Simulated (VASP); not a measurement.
# RbCl: band edges against strain on one scale

RbCl, interface, 32 atoms in the cell. PBE, strained superlattice; PAW potentials Rb_sv, Cl (PBE set).

Units of each material: 4; Strain of each half: 0.01.

## Input

INCAR.step1:
```
SYSTEM = RbCl
ALGO = Normal ; EDIFF = 1E-7
EDIFFG = -0.005 ; ENCUT = 390
IBRION = 2 ; ISIF = 3
ISMEAR = 0 ; KPAR = 4
LASPH = .TRUE. ; LCHARG = .FALSE.
LREAL = .FALSE. ; LWAVE = .FALSE.
NELM = 100 ; NSW = 30
PREC = Accurate ; SIGMA = 0.05
```

INCAR.step2:
```
SYSTEM = RbCl
ALGO = Normal ; EDIFF = 1E-6
ENCUT = 330 ; ISMEAR = 0
KPAR = 4 ; LASPH = .TRUE.
LCHARG = .FALSE. ; LREAL = .FALSE.
LVHAR = .TRUE. ; LWAVE = .FALSE.
NELM = 100 ; PREC = Accurate
SIGMA = 0.05
```

INCAR.step4, as INCAR.step2 but for:
```
+ NCORE = 1
```

KPOINTS.step1:
```
k-points
0
Gamma
  6 6 6
```

KPOINTS.step2:
```
k-points
0
Gamma
  5 5 4
```

KPOINTS.step4:
```
k-points
0
Gamma
  5 5 1
```

POSCAR.step1:
```
RbCl
1.0
    0.0000000000      3.2740000000      3.2740000000
    3.2740000000      0.0000000000      3.2740000000
    3.2740000000      3.2740000000      0.0000000000
Rb Cl
1 1
Direct
    0.0000000000      0.0000000000      0.0000000000
    0.5000000000      0.5000000000      0.5000000000
```

POSCAR.step2:
```
RbCl
1.0
    4.7391664892      0.0000000000      0.0000000000
    0.0000000000      4.7391664892      0.0000000000
    0.0000000000      0.0000000000      6.6351715882
Rb Cl
2 2
Direct
    0.0000000000      0.0000000000      0.0000000000
    0.5000000000      0.5000000000      0.5000000000
    0.5000000000      0.5000000000      0.0000000000
    0.0000000000      0.0000000000      0.5000000000
```

POSCAR.step3:
```
RbCl
1.0
    4.7391664892      0.0000000000      0.0000000000
    0.0000000000      4.7391664892      0.0000000000
    0.0000000000      0.0000000000      6.7692154586
Rb Cl
2 2
Direct
    0.0000000000      0.0000000000      0.0000000000
    0.5000000000      0.5000000000      0.5000000000
    0.5000000000      0.5000000000      0.0000000000
    0.0000000000      0.0000000000      0.5000000000
```

POSCAR.step4:
```
RbCl
1.0
    4.7391664892      0.0000000000      0.0000000000
    0.0000000000      4.7391664892      0.0000000000
    0.0000000000      0.0000000000     53.6175481872
Rb Cl
16 16
Direct
    0.0000000000      0.0000000000      0.0000000000
    0.5000000000      0.5000000000      0.0618750000
    0.0000000000      0.0000000000      0.1237500000
    0.5000000000      0.5000000000      0.1856250000
    0.0000000000      0.0000000000      0.2475000000
    0.5000000000      0.5000000000      0.3093750000
    0.0000000000      0.0000000000      0.3712500000
    0.5000000000      0.5000000000      0.4331250000
    0.0000000000      0.0000000000      0.4950000000
    0.5000000000      0.5000000000      0.5581250000
    0.0000000000      0.0000000000      0.6212500000
    0.5000000000      0.5000000000      0.6843750000
    0.0000000000      0.0000000000      0.7475000000
    0.5000000000      0.5000000000      0.8106250000
    0.0000000000      0.0000000000      0.8737500000
    0.5000000000      0.5000000000      0.9368750000
    0.5000000000      0.5000000000      0.0000000000
    0.0000000000      0.0000000000      0.0618750000
    0.5000000000      0.5000000000      0.1237500000
    0.0000000000      0.0000000000      0.1856250000
    0.5000000000      0.5000000000      0.2475000000
    0.0000000000      0.0000000000      0.3093750000
    0.5000000000      0.5000000000      0.3712500000
    0.0000000000      0.0000000000      0.4331250000
    0.5000000000      0.5000000000      0.4950000000
    0.0000000000      0.0000000000      0.5581250000
    0.5000000000      0.5000000000      0.6212500000
    0.0000000000      0.0000000000      0.6843750000
    0.5000000000      0.5000000000      0.7475000000
    0.0000000000      0.0000000000      0.8106250000
    0.5000000000      0.5000000000      0.8737500000
    0.0000000000      0.0000000000      0.9368750000
```

Commands (each step's output is kept before the next begins):
```
cat potpaw_PBE.64/Rb_sv/POTCAR potpaw_PBE.64/Cl/POTCAR > POTCAR
cp INCAR.step1 INCAR
cp KPOINTS.step1 KPOINTS
cp POSCAR.step1 POSCAR
mpirun -np 4 vasp_std > vasp.out
rm WAVECAR CHG
cp INCAR.step2 INCAR
cp KPOINTS.step2 KPOINTS
cp POSCAR.step2 POSCAR
mpirun -np 4 vasp_std > vasp.out
rm WAVECAR CHG
cp POSCAR.step3 POSCAR
mpirun -np 4 vasp_std > vasp.out
rm WAVECAR CHG
cp INCAR.step4 INCAR
cp KPOINTS.step4 KPOINTS
cp POSCAR.step4 POSCAR
mpirun -np 4 vasp_std > vasp.out
```

## Result

- Valence top per relative strain along the stack (eV): 0.81
- Conduction bottom per relative strain (eV): -2.02
- Valence top by core potentials (eV): 0.80

Limits: the edges are the highest filled and the lowest empty level on the mesh run, without spin-orbit coupling; the atoms keep their relative places in the strained layers; where strain splits an edge, another branch can lead in the pressed half than in the stretched one.

VASP 6.6.1 took 426 s on 4 cores (Intel Xeon 6975P-C (Granite Rapids)), a shared host.
